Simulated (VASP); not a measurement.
Method: PBEsol GGA, VASP's PBE PAW potentials (set 64) (plane waves; VASP).

VASP ran on this input.

**INCAR**
```
SYSTEM = HfN
PREC = Accurate
ENCUT = 520
EDIFF = 1E-7
NELM = 100
ALGO = Normal
LREAL = .FALSE.
LASPH = .TRUE.
ISMEAR = 0
SIGMA = 0.05
GGA = PS
LMAXMIX = 6
LWAVE = .FALSE.
LCHARG = .FALSE.
LORBIT = 11
ICHARG = 11
```

KPOINTS:
```
k-points along high-symmetry lines
15
Line-mode
Reciprocal
  0.000000   0.000000   0.000000 ! GAMMA
  0.500000   0.000000   0.500000 ! X

  0.500000   0.000000   0.500000 ! X
  0.625000   0.250000   0.625000 ! U

  0.375000   0.375000   0.750000 ! K
  0.000000   0.000000   0.000000 ! GAMMA

  0.000000   0.000000   0.000000 ! GAMMA
  0.500000   0.500000   0.500000 ! L

  0.500000   0.500000   0.500000 ! L
  0.500000   0.250000   0.750000 ! W

  0.500000   0.250000   0.750000 ! W
  0.500000   0.000000   0.500000 ! X
```

POSCAR:
```
HfN
1
    0.0000000000     2.2452352555     2.2452352555
    2.2452352555     0.0000000000     2.2452352555
    2.2452352555     2.2452352555    -0.0000000000
Hf N
1 1
Direct
  0.0000000000   0.0000000000   0.0000000000
  0.5000000000   0.5000000000   0.5000000000
```

POTCAR, in this order: Hf_pv N (PBE.64 set). Program: vasp_std. Read from the step before: CHGCAR.

Output of the run:

**OSZICAR**
```
       N       E                     dE             d eps       ncg     rms          rms(c)
DAV:   1     0.366480368302E+02    0.36648E+02   -0.83082E+03  1980   0.128E+03
DAV:   2    -0.181753459070E+02   -0.54823E+02   -0.50722E+02  2504   0.248E+02
DAV:   3    -0.207078539000E+02   -0.25325E+01   -0.24318E+01  2629   0.404E+01
DAV:   4    -0.207442877379E+02   -0.36434E-01   -0.35726E-01  2535   0.426E+00
DAV:   5    -0.207451220870E+02   -0.83435E-03   -0.79989E-03  2484   0.449E-01
DAV:   6    -0.207451558513E+02   -0.33764E-04   -0.33717E-04  2632   0.630E-02
DAV:   7    -0.207451566329E+02   -0.78156E-06   -0.78023E-06  2461   0.906E-03
DAV:   8    -0.207451566702E+02   -0.37327E-07   -0.36950E-07  1998   0.150E-03
   1 F= -.20745157E+02 E0= -.20743468E+02  d E =-.337686E-02
```

File OUTCAR:
```
 val. band max:        7.9064673294   @ k =   0.0357   0.0000   0.0357

 cond. band min:       7.9799951861   @ k =   0.0000   0.0000   0.0000



 k-point     1 :       0.0000    0.0000    0.0000
  band No.  band energies     occupation
      1     -22.6264      2.00000
      2     -22.6264      2.00000
      3     -22.6264      2.00000
      4      -9.1847      2.00000
      5       5.3580      2.00000
      6       5.3580      2.00000
      7       5.3580      2.00000
      8       7.9800      0.80600
      9       7.9800      0.80600
     10       7.9800      0.80600
     11      10.3503      0.00000

 k-point     2 :       0.0357    0.0000    0.0357
  band No.  band energies     occupation
      1     -22.6404      2.00000
      2     -22.6306      2.00000
      3     -22.6306      2.00000
      4      -9.1429      2.00000
      5       5.0780      2.00000
      6       5.2949      2.00000
      7       5.2949      2.00000
      8       7.9065      1.93336
      9       8.1111      0.00008
     10       8.1111      0.00008
     11      10.3768      0.00000

 k-point     3 :       0.0714    0.0000    0.0714
  band No.  band energies     occupation
      1     -22.6812      2.00000
      2     -22.6431      2.00000
      3     -22.6431      2.00000
      4      -9.0221      2.00000
      5       4.4170      2.00000
      6       5.1405      2.00000
      7       5.1405      2.00000
      8       7.6990      2.00000
      9       8.4673      0.00000
     10       8.4673      0.00000
     11      10.4508      0.00000

 k-point     4 :       0.1071    0.0000    0.1071
  band No.  band energies     occupation
      1     -22.7450      2.00000
      2     -22.6632      2.00000
      3     -22.6632      2.00000
      4      -8.8356      2.00000
      5       3.6361      2.00000
      6       4.9565      2.00000
      7       4.9565      2.00000
      8       7.3902      2.00000
      9       8.9798      0.00000
     10       8.9798      0.00000
...
```

The density is held fixed in this step, so its total energy and stress have no physical meaning. Unless said otherwise, spin-orbit coupling is left out, though it shifts the bands of the heavy elements here.

The compound is HfN in the rock salt structure. It was relaxed first. The electron count is odd and the run is not spin-polarised, which forces a metal. The printed band edges therefore mark no gap: they and the occupations follow from a Fermi level set on the points of the path alone, not on a mesh over the whole zone.
